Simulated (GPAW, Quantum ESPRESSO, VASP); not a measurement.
# One structure in several programs: AgAu3 (Pm-3m, 4 atoms in the cell)

Self-consistent single point, at a second geometry (lattice scaled by 0.98). First geometry:

```xyz
4
Lattice="4.1216 0.0000 0.0000 0.0000 4.1216 0.0000 0.0000 0.0000 4.1216" Properties=species:S:1:pos:R:3 pbc="T T T"
Ag     2.0608     2.0608     2.0608
Au     2.0608     0.0000     0.0000
Au     0.0000     2.0608     0.0000
Au     0.0000     0.0000     2.0608
```

Shared settings, as Quantum ESPRESSO writes them: occupations = smearing; smearing = fd; degauss = 0.0073499 Ry; K_POINTS = automatic 6 6 6 0 0 0. Potentials and cutoffs stand in the table.

```tsv
code	model	ΔF from the first geometry (meV/atom)	pressure (GPa)	cutoff
GPAW	LDA (Perdew-Wang 92), GPAW PAW datasets LDA (gpaw-data 1.0.1)	-20.8	1.92	600 eV
VASP	LDA (PZ), VASP's LDA PAW potentials (set 64)	-32.5	-0.92	300 eV
Quantum ESPRESSO	LDA (PZ), GBRV 1.5 ultrasoft (LDA) pseudopotentials	-36.5	-1.36	40 Ry
```

For VASP (by 0.7 GPa) and Quantum ESPRESSO (by 0.5 GPa) the energy change implies a higher mean pressure, against the two pressures, than for the other programs: a sign of finite-basis (Pulay) stress.

Spin-orbit coupling is off in all three programs' runs.

The spread over the programs that give each value: ΔF from the first geometry within 15.7 meV/atom; pressure within 3.28 GPa.

In the pressure, GPAW (by 2.84) lies more than 1 GPa from the median of the plane-wave programs.

VASP's run is marked for a possible Pulay error in its stress at this cutoff; no cutoff test was made.

The starting cell comes from a database of computed structures (which also holds hypothetical and non-ambient phases and stackings), without a prior relaxation at this level. For this run, on top of that: lattice scaled by 0.98.

Left out of this page: unnamed code, ABINIT, CP2K, Elk, FLEUR and SIESTA (not drawn, or without a comparable value).
